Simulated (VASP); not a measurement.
# K7RbCl8 (Pm-3m) in VASP: electric field gradients with LDA

Aim: the electric field gradients of K7RbCl8 with LDA.

All numbers are computed with VASP 6.6.1; they aren't measurements. Logs are shortened: lines on timing, memory, paths and dates and some standing lists are left out, and cuts for length are marked.

**1. The cell of the first run**

The structure is cubic, space group Pm-3m (No. 221). The conventional cell has a = 7.295 Å, b = 7.295 Å, c = 7.295 Å, α = 90.00°, β = 90.00°, γ = 90.00°. K (site symmetry 4/mmm) has 8 Cl at 3.17 Å and 4 K at 3.65 Å and 2 Rb at 3.65 Å within 4.2 Å. K (site symmetry 4/mmm) has 8 Cl at 3.15 Å and 6 K at 3.65 Å within 4.1 Å. K (site symmetry m-3m) has 8 Cl at 3.12 Å and 6 K at 3.65 Å within 4.1 Å. Within 4.2 Å of Rb (site symmetry m-3m) lie 8 Cl at 3.20 Å and 6 K at 3.65 Å. Cl (site symmetry 3m) has 7 K at 3.12 to 3.17 Å and 1 Rb at 3.20 Å and 6 Cl at 3.60 to 3.69 Å within 4.1 Å.

**2. Electric field gradients, LDA**

Contents of INCAR:

```
PREC     = Accurate       # precision mode
ENCUT    = 520            # plane-wave cutoff, eV
EDIFF    = 1E-8           # SCF threshold, eV
ISMEAR   = -1             # smearing method
SIGMA    = 0.02           # smearing width, eV
LREAL    = Auto         
LASPH    = True           # aspherical terms in the spheres
NELM     = 100            # most SCF steps
ALGO     = Normal         # electronic algorithm
ISIF     = 2              # what is computed and relaxed
LWAVE    = False          # write WAVECAR
LCHARG   = False          # write CHGCAR
LEFG     = True         
NBANDS   = 78             # bands
```

Contents of KPOINTS:

```
regular mesh
0
Gamma
  4 4 4
```

Contents of POSCAR:

```
K7RbCl8
1.0
    7.2945000000      0.0000000000      0.0000000000
    0.0000000000      7.2945000000      0.0000000000
    0.0000000000      0.0000000000      7.2945000000
K Rb Cl
7 1 8
Direct
    0.0000000000      0.0000000000      0.0000000000
    0.0000000000      0.0000000000      0.5000000000
    0.0000000000      0.5000000000      0.0000000000
    0.0000000000      0.5000000000      0.5000000000
    0.5000000000      0.0000000000      0.5000000000
    0.5000000000      0.5000000000      0.0000000000
    0.5000000000      0.5000000000      0.5000000000
    0.5000000000      0.0000000000      0.0000000000
    0.2468637183      0.2531362817      0.2531362817
    0.2468637183      0.2531362817      0.7468637183
    0.2468637183      0.7468637183      0.2531362817
    0.2468637183      0.7468637183      0.7468637183
    0.7531362817      0.2531362817      0.2531362817
    0.7531362817      0.2531362817      0.7468637183
    0.7531362817      0.7468637183      0.2531362817
    0.7531362817      0.7468637183      0.7468637183
```

Potentials or basis: VASP PAW LDA potentials, release 64 (K_sv, Rb_sv, Cl).

The run is started by

```
cat potpaw_LDA.64/K_sv/POTCAR potpaw_LDA.64/Rb_sv/POTCAR potpaw_LDA.64/Cl/POTCAR > POTCAR
mpirun -np 1 vasp_std > vasp.out
```

OUTCAR:

```text
PREC = Accurate
   ENCUT = 520
   EDIFF = 1E-8
   ISMEAR = -1
   LREAL = Auto
   LASPH = True
   NELM = 100
   ISIF = 2

 ion  position               nearest neighbor table
   1  0.000  0.000  0.000-   9 3.17  10 3.17  11 3.17  12 3.17  13 3.17  14 3.17  15 3.17  16 3.17
                             8 3.65   2 3.65   3 3.65   2 3.65   3 3.65   8 3.65
   2  0.000  0.000  0.500-   9 3.15  10 3.15  11 3.15  12 3.15  13 3.15  14 3.15  15 3.15  16 3.15
                             5 3.65   1 3.65   4 3.65   1 3.65   4 3.65   5 3.65
   3  0.000  0.500  0.000-   9 3.15  10 3.15  11 3.15  12 3.15  13 3.15  14 3.15  15 3.15  16 3.15
                             6 3.65   1 3.65   4 3.65   4 3.65   1 3.65   6 3.65
   4  0.000  0.500  0.500-   9 3.12  10 3.12  11 3.12  12 3.12  13 3.12  14 3.12  15 3.12  16 3.12
                             7 3.65   2 3.65   3 3.65   3 3.65   2 3.65   7 3.65
   5  0.500  0.000  0.500-   9 3.17  10 3.17  11 3.17  12 3.17  13 3.17  14 3.17  15 3.17  16 3.17
                             8 3.65   2 3.65   7 3.65   8 3.65   7 3.65   2 3.65
   6  0.500  0.500  0.000-   9 3.17  10 3.17  11 3.17  12 3.17  13 3.17  14 3.17  15 3.17  16 3.17
                             8 3.65   3 3.65   7 3.65   7 3.65   8 3.65   3 3.65
   7  0.500  0.500  0.500-   9 3.15  10 3.15  11 3.15  12 3.15  13 3.15  14 3.15  15 3.15  16 3.15
                             6 3.65   4 3.65   5 3.65   6 3.65   5 3.65   4 3.65
   8  0.500  0.000  0.000-   9 3.20  10 3.20  11 3.20  12 3.20  13 3.20  14 3.20  15 3.20  16 3.20
                             6 3.65   1 3.65   5 3.65   5 3.65   6 3.65   1 3.65
   9  0.247  0.253  0.253-   4 3.12   3 3.15   2 3.15   7 3.15   5 3.17   6 3.17   1 3.17   8 3.20
[... 11 lines left out ...]
  15  0.753  0.747  0.253-   4 3.12   3 3.15   2 3.15   7 3.15   5 3.17   6 3.17   1 3.17   8 3.20

  16  0.753  0.747  0.747-   4 3.12   3 3.15   2 3.15   7 3.15   5 3.17   6 3.17   1 3.17   8 3.20

  LATTYP: Found a simple cubic cell.
 ALAT       =     7.2945000000

  Lattice vectors:

 A1 = (   7.2945000000,   0.0000000000,   0.0000000000)
 A2 = (   0.0000000000,   7.2945000000,   0.0000000000)
 A3 = (   0.0000000000,   0.0000000000,   7.2945000000)

Analysis of symmetry for initial positions (statically):
=====================================================================
 Subroutine PRICEL returns:
 Original cell was already a primitive cell.

 Routine SETGRP: Setting up the symmetry group for a
 simple cubic supercell.

 Subroutine GETGRP returns: Found 48 space group operations
 (whereof 16 operations were pure point group operations)
 out of a pool of 48 trial point group operations.

The static configuration has the point symmetry D_4h.
 The point group associated with its full space group is O_h .
[... 978 lines left out ...]
  Total        0.9243969      0.9243969      0.9243969     -0.0000000      0.0000000     -0.0000000
  in kB        3.8157726      3.8157726      3.8157726     -0.0000000      0.0000000     -0.0000000
  external PRESSURE =       3.8157726 kB  Pullay stress =       0.0000000 kB

 VOLUME and BASIS-vectors are now :
 -----------------------------------------------------------------------------
  energy-cutoff  :      520.00
  volume of cell :      388.14
      direct lattice vectors                 reciprocal lattice vectors
     7.294500000  0.000000000  0.000000000     0.137089588  0.000000000  0.000000000
     0.000000000  7.294500000  0.000000000     0.000000000  0.137089588  0.000000000
     0.000000000  0.000000000  7.294500000     0.000000000  0.000000000  0.137089588

 POSITION                                       TOTAL-FORCE (eV/Angst)
 -----------------------------------------------------------------------------------
      0.00000      0.00000      0.00000        -0.000000      0.000000      0.000000
      0.00000      0.00000      3.64725        -0.000000      0.000000      0.000000
      0.00000      3.64725      0.00000        -0.000000      0.000000      0.000000
      0.00000      3.64725      3.64725        -0.000000      0.000000      0.000000
      3.64725      0.00000      3.64725        -0.000000      0.000000      0.000000
      3.64725      3.64725      0.00000        -0.000000      0.000000      0.000000
[... 8 lines left out ...]
      5.49375      5.44800      1.84650        -0.022373      0.022373     -0.022373
      5.49375      5.44800      5.44800        -0.022373      0.022373      0.022373
 -----------------------------------------------------------------------------------
    total drift:                                0.000000      0.000000      0.000000

  FREE ENERGIE OF THE ION-ELECTRON SYSTEM (eV)
  ---------------------------------------------------
  free  energy   TOTEN  =       -58.6455864104 eV

  energy  without entropy=      -58.6455864104  energy(sigma->0) =      -58.64558641

 Electric field gradients (V/A^2)
---------------------------------------------------------------------
 ion       V_xx      V_yy      V_zz      V_xy      V_xz      V_yz
---------------------------------------------------------------------
   1       2.581    -1.290    -1.290    -0.000    -0.000    -0.000
   2       0.908    -1.817     0.908     0.000     0.000    -0.000
   3       0.908     0.908    -1.817     0.000     0.000    -0.000
   4      -0.000     0.000     0.000    -0.000    -0.000    -0.000
   5      -1.290    -1.290     2.581    -0.000     0.000     0.000
   6      -1.290     2.581    -1.290    -0.000     0.000     0.000
[... 8 lines left out ...]
  15       0.000     0.000    -0.000     2.749    -2.749     2.749
  16       0.000     0.000    -0.000     2.749     2.749    -2.749
---------------------------------------------------------------------

 Electric field gradients after diagonalization (V/A^2)
 (convention: |V_zz| > |V_xx| > |V_yy|)
----------------------------------------------------------------------
 ion       V_xx      V_yy      V_zz     asymmetry (V_yy - V_xx)/ V_zz
----------------------------------------------------------------------
   1      -1.290    -1.290     2.581       0.000
   2       0.908     0.908    -1.817       0.000
   3       0.908     0.908    -1.817       0.000
   4      -0.000     0.000     0.000       0.094
   5      -1.290    -1.290     2.581       0.000
   6      -1.290    -1.290     2.581       0.000
[... 8 lines left out ...]
  15       2.749     2.749    -5.499       0.000
  16       2.749     2.749    -5.499       0.000
----------------------------------------------------------------------

           NMR quadrupolar parameters

 Cq : quadrupolar parameter    Cq=e*Q*V_zz/h
 eta: asymmetry parameters     (V_yy - V_xx)/ V_zz
 Q  : nuclear electric quadrupole moment in mb (millibarn)
----------------------------------------------------------------------
 ion       Cq(MHz)       eta       Q (mb)
----------------------------------------------------------------------
   1       0.006       0.000       1.000
   2      -0.004       0.000       1.000
   3      -0.004       0.000       1.000
   4       0.000       0.094       1.000
   5       0.006       0.000       1.000
   6       0.006       0.000       1.000
[... 8 lines left out ...]
  15      -0.013       0.000       1.000
  16      -0.013       0.000       1.000
----------------------------------------------------------------------
```

OSZICAR:

```text
N       E                     dE             d eps       ncg     rms          rms(c)
DAV:   1     0.109461875439E+04    0.10946E+04   -0.59991E+04  1560   0.151E+03
DAV:   2     0.409102253738E+02   -0.10537E+04   -0.10219E+04  1964   0.422E+02
DAV:   3    -0.570905857838E+02   -0.98001E+02   -0.97722E+02  2000   0.110E+02
DAV:   4    -0.607109502677E+02   -0.36204E+01   -0.36097E+01  2440   0.247E+01
DAV:   5    -0.608725179986E+02   -0.16157E+00   -0.16149E+00  2480   0.349E+00    0.111E+01
DAV:   6    -0.589375070529E+02    0.19350E+01   -0.41305E+00  1888   0.524E+00    0.860E+00
DAV:   7    -0.586601345021E+02    0.27737E+00   -0.16010E+00  2192   0.337E+00    0.549E+00
DAV:   8    -0.586480659074E+02    0.12069E-01   -0.31147E-01  2032   0.189E+00    0.139E+00
DAV:   9    -0.586451072982E+02    0.29586E-02   -0.37771E-02  2120   0.554E-01    0.370E-01
DAV:  10    -0.586455715560E+02   -0.46426E-03   -0.51865E-03  2264   0.217E-01    0.730E-02
DAV:  11    -0.586455835359E+02   -0.11980E-04   -0.28179E-04  2336   0.511E-02    0.210E-02
DAV:  12    -0.586455861054E+02   -0.25695E-05   -0.27184E-05  2392   0.169E-02    0.823E-03
DAV:  13    -0.586455863489E+02   -0.24354E-06   -0.14243E-06  2256   0.397E-03    0.245E-03
DAV:  14    -0.586455864038E+02   -0.54915E-07   -0.16549E-07  2080   0.156E-03    0.479E-04
DAV:  15    -0.586455864104E+02   -0.66193E-08   -0.10059E-08  1216   0.415E-04
   1 F= -.58645586E+02 E0= -.58645586E+02  d E =-.415149E-12
```

stdout:

```text
POSCAR found type information on POSCAR K RbCl
 POSCAR found :  3 types and      16 ions
 scaLAPACK will be used
 LDA part: xc-table for (Slater(with rela. corr.)+CA(PZ))
 , standard interpolation
 POSCAR, INCAR and KPOINTS ok, starting setup
 FFT: planning ... GRIDC
 FFT: planning ... GRID_SOFT
 FFT: planning ... GRID
 WAVECAR not read
 entering main loop
ion   1

ion   2

ion   3

ion   4

ion   5

ion   6

ion   7

ion   8

ion   9

ion  10

ion  11

ion  12

ion  13

ion  14

ion  15

ion  16
```

It took 6.7 min on 1 thread of Intel Xeon Platinum 8488C (Sapphire Rapids), shared host; peak memory 0.41 GiB.

What came out:

```yaml
Free_energy: -58.6456 eV
Pressure: 0.4 GPa
Largest_force: 0.039 eV/Å
Band_gap_on_the_k_mesh: 5.14 eV
Largest_electric_field_gradient_by_atom: K +2.6, -1.8, -0.0 (each value once); Rb -0.0; Cl -5.5 V/Å²
```

Forces in eV/Å, atoms in the order of the input:
```
K    0.000  0.000  0.000
K    0.000  0.000  0.000
K    0.000  0.000  0.000
K    0.000  0.000  0.000
K    0.000  0.000  0.000
K    0.000  0.000  0.000
K    0.000  0.000  0.000
Rb   0.000  0.000  0.000
Cl   0.022 -0.022 -0.022
Cl   0.022 -0.022  0.022
Cl   0.022  0.022 -0.022
Cl   0.022  0.022  0.022
Cl  -0.022 -0.022 -0.022
Cl  -0.022 -0.022  0.022
Cl  -0.022  0.022 -0.022
Cl  -0.022  0.022  0.022
```

Electric field gradients, principal values (V/Å²):
| atom | least | middle | greatest (by size) |
| --- | --- | --- | --- |
| 1 K | -1.290 | -1.290 | 2.581 |
| 2 K | 0.908 | 0.908 | -1.817 |
| 3 K | 0.908 | 0.908 | -1.817 |
| 4 K | 0.000 | 0.000 | 0.000 |
| 5 K | -1.290 | -1.290 | 2.581 |
| 6 K | -1.290 | -1.290 | 2.581 |
| 7 K | 0.908 | 0.908 | -1.817 |
| 8 Rb | 0.000 | 0.000 | 0.000 |
| 9 Cl | 2.749 | 2.749 | -5.499 |
| 10 Cl | 2.749 | 2.749 | -5.499 |
| 11 Cl | 2.749 | 2.749 | -5.499 |
| 12 Cl | 2.749 | 2.749 | -5.499 |
| 13 Cl | 2.749 | 2.749 | -5.499 |
| 14 Cl | 2.749 | 2.749 | -5.499 |
| 15 Cl | 2.749 | 2.749 | -5.499 |
| 16 Cl | 2.749 | 2.749 | -5.499 |

Caveat: without QUAD_EFG the Cq values of the log hold for a quadrupole moment of 1 mb, not for the nuclei. A k mesh can miss the band edges.
